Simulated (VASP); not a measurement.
# SiB2 in VASP: notebook, part 2 of 2

VASP 6.6.1.

## (4) Single point, PBE (species swapped into a sheet of the MB2-top type)

INCAR

```
PREC     = Accurate       # precision mode
ENCUT    = 520            # plane-wave cutoff, eV
EDIFF    = 1E-6           # SCF threshold, eV
ISMEAR   = 0              # smearing method
SIGMA    = 0.1            # smearing width, eV
LREAL    = F              # projectors in reciprocal space
LASPH    = T              # aspherical terms in the spheres
NELM     = 100            # most SCF steps
ALGO     = Normal         # electronic algorithm
ISIF     = 2              # what is computed and relaxed
LWAVE    = F              # write WAVECAR
LCHARG   = F              # write CHGCAR
LDIPOL   = T            
IDIPOL   = 3            
DIPOL    = 0.5 0.5 0.276
GGA      = PE             # functional
NBANDS   = 12             # bands
```

KPOINTS

```
Automatic mesh
0
Gamma
  18 18 1
```

POSCAR

```
SiB2
1.0
    2.9512539562      0.0000000000      0.0000000000
   -1.4756269781      2.5558608991      0.0000000000
    0.0000000000      0.0000000000     26.8503959036
Si B
1 2
Direct
    0.0000000000      0.0000000000      0.3131564903
    0.3333333333      0.6666666667      0.2569293951
    0.6666666667      0.3333333333      0.2569293951
```

Potentials or basis: VASP PAW PBE potentials, release 64 (Si, B).

The run is started by

```bash
> cat potpaw_PBE.64/Si/POTCAR potpaw_PBE.64/B/POTCAR > POTCAR
> mpirun -np 1 vasp_std > vasp.out
```

OUTCAR:

```text
PREC = Accurate
   ENCUT = 520
   EDIFF = 1E-6
   ISMEAR = 0
   LREAL = F
   LASPH = T
   NELM = 100
   ISIF = 2
   GGA = PE

 ion  position               nearest neighbor table
   1  0.000  0.000  0.313-   2 2.28   3 2.28   3 2.28   2 2.28   3 2.28   2 2.28
   2  0.333  0.667  0.257-   3 1.70   3 1.70   3 1.70   1 2.28   1 2.28   1 2.28
   3  0.667  0.333  0.257-   2 1.70   2 1.70   2 1.70   1 2.28   1 2.28   1 2.28

  LATTYP: Found a hexagonal cell.
 ALAT       =     2.9512539562
 C/A-ratio  =     9.0979618501

  Lattice vectors:

 A1 = (   2.9512539562,   0.0000000000,   0.0000000000)
 A2 = (  -1.4756269781,   2.5558608991,   0.0000000000)
 A3 = (   0.0000000000,   0.0000000000,  26.8503959036)

Analysis of symmetry for initial positions (statically):
=====================================================================
 Subroutine PRICEL returns:
 Original cell was already a primitive cell.

 Routine SETGRP: Setting up the symmetry group for a
 hexagonal supercell.

 Subroutine GETGRP returns: Found 12 space group operations
 (whereof 12 operations were pure point group operations)
 out of a pool of 24 trial point group operations.

The static configuration has the point symmetry C_6v.
[... 520 lines left out ...]
  band No.  band energies     occupation
      1     -14.0913      2.00000
      2     -12.0411      2.00000
      3      -7.6637      2.00000
      4      -7.2601      2.00000
      5      -5.3006      2.00000
      6      -1.9123      0.00000
      7      -0.6146      0.00000
      8       0.6747      0.00000
      9       2.3960      0.00000
     10       4.7877      0.00000
     11       6.1602      0.00000
     12       6.3664      0.00000

 [... further k-points ...]

------------------------ aborting loop because EDIFF is reached ----------------------------------------

 vacuum level on the upper side and lower side of the slab       (xc-potential included)        -0.268         0.254

  FORCE on cell =-STRESS in cart. coord.  units (eV):
  Direction    XX          YY          ZZ          XY          YZ          ZX
  --------------------------------------------------------------------------------------
  -------------------------------------------------------------------------------------
  Total        0.0038337      0.0038337     -0.0405951      0.0000000      0.0000000      0.0000000
  in kB        0.0303273      0.0303273     -0.3211369      0.0000000      0.0000000      0.0000000
  external PRESSURE =      -0.0868274 kB  Pullay stress =       0.0000000 kB

 VOLUME and BASIS-vectors are now :
 -----------------------------------------------------------------------------
  energy-cutoff  :      520.00
  volume of cell :      202.53
      direct lattice vectors                 reciprocal lattice vectors
     2.951253956  0.000000000  0.000000000     0.338839021  0.195628800  0.000000000
    -1.475626978  2.555860899  0.000000000     0.000000000  0.391257599  0.000000000
     0.000000000  0.000000000 26.850395904     0.000000000  0.000000000  0.037243399

 POSITION                                       TOTAL-FORCE (eV/Angst)
 -----------------------------------------------------------------------------------
      0.00000      0.00000      8.40838        -0.000000      0.000000     -0.020336
     -0.00000      1.70391      6.89866        -0.000000     -0.000000      0.010168
      1.47563      0.85195      6.89866         0.000000     -0.000000      0.010168
 -----------------------------------------------------------------------------------
    total drift:                               -0.000000     -0.000000     -0.000107

  FREE ENERGIE OF THE ION-ELECTRON SYSTEM (eV)
  ---------------------------------------------------
  free  energy   TOTEN  =       -17.0939700343 eV

  energy  without entropy=      -17.0911990465  energy(sigma->0) =      -17.09258454

 vacuum level on the upper side and lower side of the slab         1.635         2.166
```

OSZICAR:

```text
N       E                     dE             d eps       ncg     rms          rms(c)
DAV:   1     0.559639535774E+02    0.55964E+02   -0.33092E+03   896   0.565E+02
DAV:   2    -0.146869324651E+02   -0.70651E+02   -0.62064E+02  1432   0.110E+02
DAV:   3    -0.192184895275E+02   -0.45316E+01   -0.45001E+01  1248   0.354E+01
[... 12 lines left out ...]
DAV:  16    -0.170938281178E+02   -0.27040E-03   -0.26402E-05  1072   0.158E-02    0.225E-03
DAV:  17    -0.170938865460E+02   -0.58428E-04   -0.17272E-06  1192   0.499E-03    0.148E-03
DAV:  18    -0.170939533319E+02   -0.66786E-04   -0.47791E-06  1124   0.591E-03    0.611E-04
DAV:  19    -0.170939647894E+02   -0.11458E-04   -0.41093E-07  1192   0.212E-03    0.517E-04
DAV:  20    -0.170939694031E+02   -0.46137E-05   -0.15794E-07  1040   0.152E-03    0.167E-04
DAV:  21    -0.170939700343E+02   -0.63123E-06   -0.95626E-09   992   0.473E-04
   1 F= -.17093970E+02 E0= -.17092585E+02  d E =-.277099E-02
```

It took 2 min on 1 thread of Intel Xeon Platinum 8488C (Sapphire Rapids), shared host; peak memory 0.35 GiB.

Results:

| Property | Result |
| --- | --- |
| Free energy | -17.0940 eV |
| Largest force | 0.020 eV/Å |
| Band gap on the k mesh | none (metal or under the smearing width) |

Forces in eV/Å, atoms in the order of the input:
```
Si   0.000  0.000 -0.020
B    0.000  0.000  0.010
B    0.000  0.000  0.010
```
